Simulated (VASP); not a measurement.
These are PW91 GGA, VASP's PBE PAW potentials (set 64) (plane waves; VASP) values and carry that method's errors.

The input files of a VASP run:

**POSCAR**
```
MnAs
1
    1.8232418433    -3.1579470349     0.0000000000
    1.8232418433     3.1579470349     0.0000000000
    0.0000000000     0.0000000000     5.4862762917
Mn As
2 2
Direct
  0.0000000000   0.0000000000   0.5000000000
  0.0000000000   0.0000000000   1.0000000000
  0.3333330000   0.6666670000   0.2500000000
  0.6666670000   0.3333330000   0.7500000000
```

INCAR:
```
ALGO = Normal
EDIFF = 1E-7
EDIFFG = -0.01
ENCUT = 520
GGA = 91
IBRION = 2
ISIF = 4
ISMEAR = 1
ISPIN = 2
LASPH = T
LCHARG = F
LMAXMIX = 4
LORBIT = 10
LREAL = F
LWAVE = F
MAGMOM = 2.8 2.8 -0.1 -0.1
NELM = 100
NSW = 30
PREC = Accurate
SIGMA = 0.1
SYSTEM = MnAs
```

**KPOINTS**
```
Automatic
0
gamma
  10 10 6
0 0 0
```

POTCAR, in this order: Mn_pv As (PBE.64 set). Program: vasp_std.

The resulting files:

OSZICAR:
```
       N       E                     dE             d eps       ncg     rms          rms(c)
DAV:   1     0.343474844098E+03    0.34347E+03   -0.19739E+04  5872   0.155E+03
DAV:   2    -0.981104287329E+01   -0.35329E+03   -0.34128E+03  5684   0.433E+02
DAV:   3    -0.302278778781E+02   -0.20417E+02   -0.19750E+02  6857   0.110E+02
DAV:   4    -0.307161051943E+02   -0.48823E+00   -0.48591E+00  6020   0.156E+01
DAV:   5    -0.307222693145E+02   -0.61641E-02   -0.61627E-02  6482   0.209E+00    0.177E+01
DAV:   6    -0.320210014613E+02   -0.12987E+01   -0.41504E+01  5869   0.657E+01    0.214E+01
DAV:   7    -0.279890062241E+02    0.40320E+01   -0.17151E+01  5719   0.460E+01    0.506E+00
DAV:   8    -0.280633226756E+02   -0.74316E-01   -0.10830E+00  5742   0.541E+00    0.272E+00
DAV:   9    -0.280480745265E+02    0.15248E-01   -0.13095E-01  5924   0.336E+00    0.102E+00
DAV:  10    -0.280484864938E+02   -0.41197E-03   -0.14666E-02  5951   0.925E-01    0.539E-01
DAV:  11    -0.280483801015E+02    0.10639E-03   -0.23877E-03  6091   0.455E-01    0.212E-01
DAV:  12    -0.280484368398E+02   -0.56738E-04   -0.49044E-04  6730   0.191E-01    0.614E-02
DAV:  13    -0.280484290198E+02    0.78200E-05   -0.72173E-05  6302   0.594E-02    0.211E-02
DAV:  14    -0.280484283699E+02    0.64984E-06   -0.92617E-06  5939   0.179E-02    0.134E-02
DAV:  15    -0.280484269508E+02    0.14191E-05   -0.22517E-06  6061   0.138E-02    0.315E-03
DAV:  16    -0.280484264457E+02    0.50518E-06   -0.23623E-07  4727   0.354E-03    0.171E-03
DAV:  17    -0.280484262145E+02    0.23118E-06   -0.41943E-08  2879   0.182E-03    0.504E-04
DAV:  18    -0.280484262124E+02    0.20873E-08   -0.69118E-09  2860   0.685E-04
   1 F= -.28048426E+02 E0= -.28048487E+02  d E =-.280484E+02  mag=     5.3381
```

**OUTCAR**
```
------------------------ aborting loop because EDIFF is reached ----------------------------------------
  FORCE on cell =-STRESS in cart. coord.  units (eV):
  Direction    XX          YY          ZZ          XY          YZ          ZX
  --------------------------------------------------------------------------------------
  Total       -0.3254418     -0.3254417     -0.2772181      0.0000000      0.0000000     -0.0000000
  in kB       -8.2532911     -8.2532886     -7.0303252      0.0000000      0.0000000     -0.0000000
  external PRESSURE =      -7.8456350 kB  Pullay stress =       0.0000000 kB
  volume of cell :       63.18
      direct lattice vectors                 reciprocal lattice vectors
     1.823241843 -3.157947035  0.000000000     0.274236795 -0.158330711  0.000000000
     1.823241843  3.157947035  0.000000000     0.274236795  0.158330711  0.000000000
     0.000000000  0.000000000  5.486276292     0.000000000  0.000000000  0.182272993
 POSITION                                       TOTAL-FORCE (eV/Angst)
 -----------------------------------------------------------------------------------
      0.00000      0.00000      2.74314        -0.000000      0.000000      0.000000
      0.00000      0.00000      0.00000        -0.000000     -0.000000      0.000000
      1.82324      1.05265      1.37157         0.000000      0.000000     -0.000000
      1.82324     -1.05265      4.11471        -0.000000      0.000000      0.000000
 -----------------------------------------------------------------------------------
    total drift:                                0.000000      0.000000      0.000000
  FREE ENERGIE OF THE ION-ELECTRON SYSTEM (eV)
  ---------------------------------------------------
  free  energy   TOTEN  =       -28.0484262124 eV

  energy  without entropy=      -28.0486083473  energy(sigma->0) =      -28.04848692

 total charge

# of ion       s       p       d       tot
------------------------------------------
    1        0.292   6.269   5.145  11.706
    2        0.292   6.269   5.145  11.706
    3        1.216   1.538   0.064   2.818
    4        1.216   1.538   0.064   2.818
--------------------------------------------------
tot          3.016  15.615  10.418  29.049

 magnetization (x)

# of ion       s       p       d       tot
------------------------------------------
    1        0.026   0.020   2.667   2.713
    2        0.026   0.020   2.667   2.713
    3       -0.001  -0.104   0.006  -0.098
    4       -0.001  -0.104   0.006  -0.098
--------------------------------------------------
tot          0.050  -0.167   5.347   5.229

 reached required accuracy - stopping structural energy minimisation
```
(Selected blocks of OUTCAR.)

The compound is MnAs in the NiAs type structure. It was relaxed first, which changed the volume by -8 %.
